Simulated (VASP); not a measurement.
These are PBE GGA, VASP's PBE PAW potentials (set 64) (plane waves; VASP 6.6.1) values and carry that method's errors.

A VASP calculation is set up with these files.

### KPOINTS
```
Automatic
0
gamma
6 6 1
0 0 0
```

POSCAR:
```
CeO2(111) slab
1
    3.8636002133     0.0000000000     0.0000000000
   -1.9318001067     3.3459757845     0.0000000000
    0.0000000000     0.0000000000    24.6134474500
O Ce
6 3
Direct
  0.6666670000   0.3333330000   0.3412747895
  0.3333330000   0.6666670000   0.4672848995
  1.0000000000   0.0000000000   0.4048642081
  1.0000000000   1.0000000000   0.5951357919
  0.6666670000   0.3333330000   0.5327151005
  0.3333330000   0.6666670000   0.6587252105
  0.3333330000   0.6666670000   0.3725907462
  1.0000000000   0.0000000000   0.5000000000
  0.6666670000   0.3333330000   0.6274092538
```

INCAR:
```
SYSTEM = CeO2(111) slab
PREC = Normal
ENCUT = 450
EDIFF = 1E-6
NELM = 100
ALGO = Normal
LREAL = .FALSE.
LASPH = .TRUE.
ISMEAR = 0
SIGMA = 0.05
GGA = PE
LMAXMIX = 6
LWAVE = .FALSE.
LCHARG = .FALSE.
NELMIN = 4
LDIPOL = .TRUE.
IDIPOL = 3
DIPOL = 0.5 0.5 0.5
LVHAR = .TRUE.
LORBIT = 11
```

POTCAR, in this order: O Ce (PBE.64 set). Program: vasp_std. Read from the step before: WAVECAR.

What VASP printed:

File OSZICAR:
```
       N       E                     dE             d eps       ncg     rms          rms(c)
DAV:   1    -0.776501922538E+02   -0.77650E+02   -0.58628E-03   884   0.547E-01    0.132E-01
DAV:   2    -0.776501520608E+02    0.40193E-04   -0.93458E-03   956   0.654E-01    0.239E-01
DAV:   3    -0.776497242766E+02    0.42778E-03   -0.40250E-03   956   0.338E-01    0.253E-02
DAV:   4    -0.776496992101E+02    0.25067E-04   -0.23934E-04   908   0.983E-02    0.200E-02
DAV:   5    -0.776496916717E+02    0.75384E-05   -0.11928E-04   940   0.657E-02    0.258E-02
DAV:   6    -0.776496862660E+02    0.54056E-05   -0.31069E-05   828   0.336E-02    0.107E-02
DAV:   7    -0.776496813989E+02    0.48671E-05   -0.17162E-05   892   0.201E-02    0.950E-03
DAV:   8    -0.776496810690E+02    0.32998E-06   -0.12526E-06   532   0.899E-03
   1 F= -.77649681E+02 E0= -.77649681E+02  d E =-.446833E-17
```

OUTCAR:
```
------------------------ aborting loop because EDIFF is reached ----------------------------------------
  FORCE on cell =-STRESS in cart. coord.  units (eV):
  Direction    XX          YY          ZZ          XY          YZ          ZX
  --------------------------------------------------------------------------------------
  Total       -6.5975250     -6.5975244     -1.2466787      0.0000000      0.0000000      0.0000000
  in kB      -33.2203502    -33.2203472     -6.2773694      0.0000000      0.0000000      0.0000000
  external PRESSURE =     -24.2393556 kB  Pullay stress =       0.0000000 kB
  volume of cell :      318.19
      direct lattice vectors                 reciprocal lattice vectors
     3.863600213  0.000000000  0.000000000     0.258825951  0.149433239  0.000000000
    -1.931800107  3.345975785  0.000000000     0.000000000  0.298866479  0.000000000
     0.000000000  0.000000000 24.613447450     0.000000000  0.000000000  0.040628197
 POSITION                                       TOTAL-FORCE (eV/Angst)
 -----------------------------------------------------------------------------------
      1.93180      1.11532      8.39995        -0.000000      0.000000      0.030954
     -0.00000      2.23065     11.50149         0.000000     -0.000000      0.031029
      0.00000      0.00000      9.96510         0.000000      0.000000      0.003893
      0.00000      0.00000     14.64834        -0.000000      0.000000     -0.003893
      1.93180      1.11532     13.11196        -0.000000      0.000000     -0.031029
     -0.00000      2.23065     16.21350         0.000000     -0.000000     -0.030954
     -0.00000      2.23065      9.17074        -0.000000      0.000000     -0.016184
      0.00000      0.00000     12.30672         0.000000      0.000000      0.000000
      1.93180      1.11532     15.44270        -0.000000      0.000000      0.016184
 -----------------------------------------------------------------------------------
    total drift:                                0.000000      0.000000      0.000000
  FREE ENERGIE OF THE ION-ELECTRON SYSTEM (eV)
  ---------------------------------------------------
  free  energy   TOTEN  =       -77.6496810690 eV

  energy  without entropy=      -77.6496810690  energy(sigma->0) =      -77.64968107

 total charge

# of ion       s       p       d       f       tot
--------------------------------------------------
    1        1.585   3.377   0.000   0.000   4.962
    2        1.585   3.437   0.000   0.000   5.022
    3        1.587   3.429   0.000   0.000   5.016
    4        1.587   3.429   0.000   0.000   5.016
    5        1.585   3.437   0.000   0.000   5.022
    6        1.585   3.377   0.000   0.000   4.962
    7        2.008   5.787   0.833   0.958   9.587
    8        2.011   5.807   0.859   0.951   9.629
    9        2.008   5.787   0.833   0.958   9.587
--------------------------------------------------
tot         15.542  37.866   2.526   2.868  58.801
```
(Selected blocks of OUTCAR.)

### OUTCAR
```
 val. band max:       -1.9443054951   @ k =   0.3333   0.0000   0.0000

 cond. band min:      -0.1223748523   @ k =   0.0000   0.0000   0.0000


 Fermi energy:        -1.6500865304

 k-point     1 :       0.0000    0.0000    0.0000
  band No.  band energies     occupation
      1     -34.4732      2.00000
      2     -34.4123      2.00000
      3     -34.3335      2.00000
      4     -20.0978      2.00000
      5     -19.2686      2.00000
      6     -17.9687      2.00000
      7     -17.9595      2.00000
      8     -17.5164      2.00000
      9     -17.4114      2.00000
     10     -16.8431      2.00000
     11     -16.8431      2.00000
     12     -16.7415      2.00000
     13     -16.7415      2.00000
     14     -16.6742      2.00000
     15     -16.6742      2.00000
     16     -16.1905      2.00000
     17     -15.3241      2.00000
     18     -14.5284      2.00000
     19      -5.5083      2.00000
     20      -5.5081      2.00000
     21      -5.2627      2.00000
     22      -5.0049      2.00000
     23      -5.0046      2.00000
     24      -4.7719      2.00000
     25      -4.7716      2.00000
     26      -4.0848      2.00000
     27      -3.1073      2.00000
     28      -2.7875      2.00000
     29      -2.7873      2.00000
     30      -2.7870      2.00000
     31      -2.7777      2.00000
     32      -2.6845      2.00000
     33      -2.3652      2.00000
     34      -2.3649      2.00000
     35      -2.3290      2.00000
     36      -2.3286      2.00000
     37      -0.1224      0.00000
     38       0.0193      0.00000
     39       0.0193      0.00000
     40       0.0511      0.00000
     41       0.0511      0.00000
     42       0.0605      0.00000
     43       0.1406      0.00000

 k-point     2 :       0.1667    0.0000    0.0000
  band No.  band energies     occupation
      1     -34.4358      2.00000
      2     -34.3824      2.00000
      3     -34.3114      2.00000
      4     -20.0340      2.00000
      5     -19.4781      2.00000
...
```

At this cut-off the stress carries a Pulay error, which pulls relaxed volumes low.

The cell is a thin slab with vacuum, built from CeO2 (fluorite): (111) face. The run is not spin-polarised, so no magnetic state was tried.
